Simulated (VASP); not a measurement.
Output of a VASP run:

### OUTCAR
```
 ion  position               nearest neighbor table
   1  0.493  0.500  0.500-
   2  0.007  0.000  1.000-
  LATTYP: Found a simple tetragonal cell.
 ALAT       =     3.4052000000
 C/A-ratio  =     1.4293257371
 Subroutine PRICEL returns:
 Original cell was already a primitive cell.
 Subroutine GETGRP returns: Found  1 space group operations
The static configuration has the point symmetry C_1 .
The dynamic configuration has the point symmetry C_1 .
 Subroutine INISYM returns: Found  1 space group operations
 Subroutine IBZKPT returns following result:
 Found    352 irreducible k-points:

 Following reciprocal coordinates:
            Coordinates               Weight
  0.000000  0.000000  0.000000      1.000000
  0.100000  0.000000  0.000000      2.000000
  0.000000  0.100000  0.000000      2.000000
  0.200000  0.000000  0.000000      2.000000
  0.000000  0.200000  0.000000      2.000000
  0.300000  0.000000  0.000000      2.000000
  0.000000  0.300000  0.000000      2.000000
  0.400000  0.000000  0.000000      2.000000
  0.000000  0.400000  0.000000      2.000000
  0.500000  0.000000  0.000000      1.000000
  0.000000  0.500000  0.000000      1.000000
  0.100000  0.100000  0.000000      2.000000
 -0.100000  0.100000  0.000000      2.000000
  0.200000  0.100000  0.000000      2.000000
 -0.100000  0.200000  0.000000      2.000000
 -0.200000  0.100000  0.000000      2.000000
  0.100000  0.200000  0.000000      2.000000
  0.300000  0.100000  0.000000      2.000000
 -0.100000  0.300000  0.000000      2.000000
 -0.300000  0.100000  0.000000      2.000000
  0.100000  0.300000  0.000000      2.000000
  0.400000  0.100000  0.000000      2.000000
 -0.100000  0.400000  0.000000      2.000000
 -0.400000  0.100000  0.000000      2.000000
  0.100000  0.400000  0.000000      2.000000
  0.500000  0.100000  0.000000      2.000000
 -0.100000  0.500000  0.000000      2.000000
  0.200000  0.200000  0.000000      2.000000
 -0.200000  0.200000  0.000000      2.000000
  0.300000  0.200000  0.000000      2.000000
 -0.200000  0.300000  0.000000      2.000000
 -0.300000  0.200000  0.000000      2.000000
  0.200000  0.300000  0.000000      2.000000
  0.400000  0.200000  0.000000      2.000000
 -0.200000  0.400000  0.000000      2.000000
 -0.400000  0.200000  0.000000      2.000000
  0.200000  0.400000  0.000000      2.000000
  0.500000  0.200000  0.000000      2.000000
 -0.200000  0.500000  0.000000      2.000000
  0.300000  0.300000  0.000000      2.000000
   k-points           NKPTS =    352   k-points in BZ     NKDIM =    352   number of bands    NBANDS=     15
   number of dos      NEDOS =    301   number of ions     NIONS =      2
   total plane-waves  NPLWV =  11200
   dimension x,y,z NGX =    20 NGY =   20 NGZ =   28
   dimension x,y,z NGXF=    40 NGYF=   40 NGZF=   56
   ions per type =               1   1
   PREC   = accura    normal or accurate (medium, high low for compatibility)
   ISTART =      0    job   : 0-new  1-cont  2-samecut
   ICHARG =      2    charge: 1-file 2-atom 10-const
   ISPIN  =      1    spin polarized calculation?
   LNONCOLLINEAR =      F non collinear calculations
   LSORBIT =      F    spin-orbit coupling
   INIWAV =      1    electr: 0-lowe 1-rand  2-diag
   ENCUT  =  300.0 eV  22.05 Ry    4.70 a.u.   4.81  4.81  6.87*2*pi/ulx,y,z
   NELM   =    100;   NELMIN=  2; NELMDL= -5     # of ELM steps
   EDIFF  = 0.1E-05   stopping-criterion for ELM
   LREAL  =      F    real-space projection
   NLSPLINE    = F    spline interpolate recip. space projectors
   LMAXMIX     =    4 max onsite mixed and CHGCAR
   VOSKOWN=      0    Vosko Wilk Nusair interpolation
   EDIFFG = 0.1E-04   stopping-criterion for IOM
   NSW    =      0    number of steps for IOM
   NBLOCK =      1;   KBLOCK =      1    inner block; outer block
...
```

File OSZICAR:
```
       N       E                     dE             d eps       ncg     rms          rms(c)
DAV:   1     0.156866984759E+03    0.15687E+03   -0.94751E+03 10686   0.120E+03
DAV:   2     0.277711169144E+01   -0.15409E+03   -0.15282E+03 11078   0.352E+02
DAV:   3    -0.621948506057E+01   -0.89966E+01   -0.89693E+01 13374   0.105E+02
DAV:   4    -0.638062683680E+01   -0.16114E+00   -0.16110E+00 12503   0.155E+01
DAV:   5    -0.638692267907E+01   -0.62958E-02   -0.62958E-02 15026   0.241E+00    0.934E-01
DAV:   6    -0.636056734871E+01    0.26355E-01   -0.20035E-02 13504   0.213E+00    0.545E-01
DAV:   7    -0.634696707500E+01    0.13600E-01   -0.29927E-02 12821   0.221E+00    0.138E-01
DAV:   8    -0.634690754644E+01    0.59529E-04   -0.26243E-03 12359   0.754E-01    0.304E-02
DAV:   9    -0.634689174359E+01    0.15803E-04   -0.12381E-04 13845   0.166E-01    0.107E-02
DAV:  10    -0.634689171885E+01    0.24736E-07   -0.92616E-06 14000   0.293E-02
   1 F= -.63468917E+01 E0= -.63334441E+01  d E =-.268952E-01
```

**OUTCAR**
```
------------------------ aborting loop because EDIFF is reached ----------------------------------------
  FORCE on cell =-STRESS in cart. coord.  units (eV):
  Direction    XX          YY          ZZ          XY          YZ          ZX
  --------------------------------------------------------------------------------------
  Total       -0.2137181     -0.2107790     -0.2283035      0.0001599     -0.0000156     -0.0003548
  in kB       -6.0672635     -5.9838234     -6.4813288      0.0045398     -0.0004417     -0.0100730
  external PRESSURE =      -6.1774719 kB  Pullay stress =       0.0000000 kB
  volume of cell :       56.44
      direct lattice vectors                 reciprocal lattice vectors
     3.405200000  0.000000000  0.000000000     0.293668507  0.000000000  0.000000000
     0.000000000  3.405200000  0.000000000     0.000000000  0.293668507  0.000000000
     0.000000000  0.000000000  4.867140000     0.000000000  0.000000000  0.205459469
  FREE ENERGIE OF THE ION-ELECTRON SYSTEM (eV)
  ---------------------------------------------------
  free  energy   TOTEN  =        -6.3468917189 eV

  energy  without entropy=       -6.3199965556  energy(sigma->0) =       -6.33344414
```
(Selected blocks of OUTCAR.)

File POSCAR:
```
NaBi
1
    3.4052000000     0.0000000000     0.0000000000
    0.0000000000     3.4052000000     0.0000000000
    0.0000000000     0.0000000000     4.8671400000
Na Bi
1 1
Direct
  0.4930220000   0.4997910000   0.5001450000
  0.0069780000   0.0002090000  -0.0001450000
```

### Question
Reconstruct the remaining input files.

### Answer
Several could match; the one computed here: the input of the run itself, PBEsol GGA, plane waves, VASP's PBE PAW potentials (set 64).

**KPOINTS**
```
kpoints
0
gamma
10 10 7
0 0 0
```

INCAR:
```
SYSTEM = NaBi
PREC = Accurate
ENCUT = 300
EDIFF = 1E-6
NELM = 100
ALGO = Normal
LREAL = .FALSE.
LASPH = .TRUE.
ISMEAR = -1
SIGMA = 0.1
GGA = PS
LMAXMIX = 4
LWAVE = .FALSE.
LCHARG = .FALSE.
ISIF = 2
```

POTCAR, in this order: Na_pv Bi_d (PBE.64 set). Program: vasp_std.

At this cut-off the stress carries a Pulay error, which pulls relaxed volumes low.

The structure comes from a computed database's NaBi entry (P4/mmm); how it stands against other phases isn't given here. The cell was not relaxed at this level, atoms are displaced from their ideal sites.
